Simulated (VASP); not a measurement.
Level of theory: PBE GGA with spin-orbit coupling, VASP's PBE PAW potentials (set 64) (plane waves; VASP 6.6.1).

VASP ran on this input.

KPOINTS:
```
Automatic mesh
0
Gamma
6 6 3
0 0 0
```

INCAR:
```
! general
SYSTEM        = CdI2
PREC          = Accurate
ENCUT         = 300
LREAL         = .FALSE.   ! projection in real space or not
LASPH         = .TRUE.   ! aspherical one-centre terms

! electronic loop
EDIFF         = 1E-6
NELM          = 100   ! most electronic steps
ALGO          = Normal   ! blocked Davidson
LMAXMIX       = 4   ! l cut-off of mixed one-centre charges

! smearing
ISMEAR        = -1
SIGMA         = 0.05

! functional
GGA           = PE   ! PBE
GGA_COMPAT    = .FALSE.

! spin
MAGMOM        = 0.0 0.0 0.0 0.0 0.0 0.0 0.0 0.0 0.0
LSORBIT       = .TRUE.
LNONCOLLINEAR = .TRUE.

! ions
ISIF          = 2   ! forces and stress, cell fixed

! output
LWAVE         = .FALSE.
LCHARG        = .FALSE.
LORBIT        = 11   ! lm-projected
```

### POSCAR
```
CdI2
1
    2.1200000000    -3.6719480000     0.0000000000
    2.1200000000     3.6719480000     0.0000000000
    0.0000000000     0.0000000000     6.8600000000
Cd I
1 2
Direct
  0.0000000000   0.0000000000   0.0000000000
  0.3333330000   0.6666670000   0.2490000000
  0.6666670000   0.3333330000   0.7510000000
```

POTCAR, in this order: Cd I (PBE.64 set). Program: vasp_ncl.

The resulting files:

File OSZICAR:
```
       N       E                     dE             d eps       ncg     rms          rms(c)
DAV:   1     0.127892625368E+03    0.12789E+03   -0.84470E+03  1172   0.841E+02
DAV:   2     0.181691672848E+01   -0.12608E+03   -0.12259E+03  1414   0.227E+02
DAV:   3    -0.596629799864E+01   -0.77832E+01   -0.77582E+01  1346   0.578E+01
DAV:   4    -0.610876979095E+01   -0.14247E+00   -0.14242E+00  1546   0.759E+00
DAV:   5    -0.611003485896E+01   -0.12651E-02   -0.12650E-02  1362   0.798E-01    0.841E+00
DAV:   6    -0.580465037096E+01    0.30538E+00   -0.51715E-01  1224   0.852E+00    0.643E+00
DAV:   7    -0.577955889772E+01    0.25091E-01   -0.18298E-01  1306   0.279E+00    0.353E+00
DAV:   8    -0.578112072234E+01   -0.15618E-02   -0.17660E-02  1388   0.118E+00    0.885E-01
DAV:   9    -0.577887980806E+01    0.22409E-02   -0.42269E-03  1226   0.587E-01    0.327E-01
DAV:  10    -0.577888099922E+01   -0.11912E-05   -0.13302E-03  1250   0.226E-01    0.142E-01
DAV:  11    -0.577890603928E+01   -0.25040E-04   -0.36793E-05  1454   0.468E-02    0.253E-02
DAV:  12    -0.577891018175E+01   -0.41425E-05   -0.46582E-06  1320   0.222E-02    0.168E-02
DAV:  13    -0.577891470420E+01   -0.45225E-05   -0.42508E-06  1218   0.165E-02    0.438E-03
DAV:  14    -0.577891461743E+01    0.86775E-07   -0.15207E-07   830   0.397E-03
   1 F= -.57789146E+01 E0= -.57789146E+01  d E =-.166452E-09  mag=     0.0000     0.0000     0.0000
```

### OUTCAR
```
------------------------ aborting loop because EDIFF is reached ----------------------------------------
  FORCE on cell =-STRESS in cart. coord.  units (eV):
  Direction    XX          YY          ZZ          XY          YZ          ZX
  --------------------------------------------------------------------------------------
  Total        1.4452088      1.4452091      1.4321989      0.0000000      0.0000000      0.0000000
  in kB       21.6797713     21.6797747     21.4846082      0.0000000      0.0000000      0.0000000
  external PRESSURE =      21.6147181 kB  Pullay stress =       0.0000000 kB
  volume of cell :      106.80
      direct lattice vectors                 reciprocal lattice vectors
     2.120000000 -3.671948000  0.000000000     0.235849057 -0.136167506  0.000000000
     2.120000000  3.671948000  0.000000000     0.235849057  0.136167506  0.000000000
     0.000000000  0.000000000  6.860000000     0.000000000  0.000000000  0.145772595
  FREE ENERGIE OF THE ION-ELECTRON SYSTEM (eV)
  ---------------------------------------------------
  free  energy   TOTEN  =        -5.7789146174 eV

  energy  without entropy=       -5.7789146173  energy(sigma->0) =       -5.77891462

 total charge

# of ion       s       p       d       tot
------------------------------------------
    1        0.391   0.245   9.549  10.185
    2        1.516   2.774   0.015   4.305
    3        1.516   2.774   0.015   4.305
--------------------------------------------------
tot          3.423   5.794   9.579  18.795

 magnetization (x)

# of ion       s       p       d       tot
------------------------------------------
    1        0.000   0.000  -0.000   0.000
    2        0.000  -0.000   0.000  -0.000
    3        0.000  -0.000   0.000  -0.000
--------------------------------------------------
tot          0.000  -0.000  -0.000  -0.000

 magnetization (y)

# of ion       s       p       d       tot
------------------------------------------
    1        0.000   0.000   0.000   0.000
    2        0.000   0.000   0.000   0.000
    3        0.000   0.000   0.000   0.000
--------------------------------------------------
tot          0.000   0.000   0.000   0.000

 magnetization (z)

# of ion       s       p       d       tot
------------------------------------------
    1       -0.000   0.000   0.000   0.000
    2        0.000   0.000   0.000   0.000
    3        0.000   0.000   0.000   0.000
--------------------------------------------------
tot         -0.000   0.000   0.000   0.000

 Ion:    1  E_soc:     -0.0546727

 Ion:    2  E_soc:     -0.2757231

 Ion:    3  E_soc:     -0.2757231
```
(Selected blocks of OUTCAR.)

At this cut-off the stress carries a Pulay error, which pulls relaxed volumes low.

The structure is a typed CdI2 crystal (P-3m1). The cell was not relaxed at this level. The run is one of a series of settings (GGA_COMPAT = .FALSE., LNONCOLLINEAR = .TRUE., LSORBIT = .TRUE., MAGMOM = 0.0 0.0 0.0 0.0 0.0 0.0 0.0 0.0 0.0, program vasp_ncl against the base run), some of them coarse on purpose.
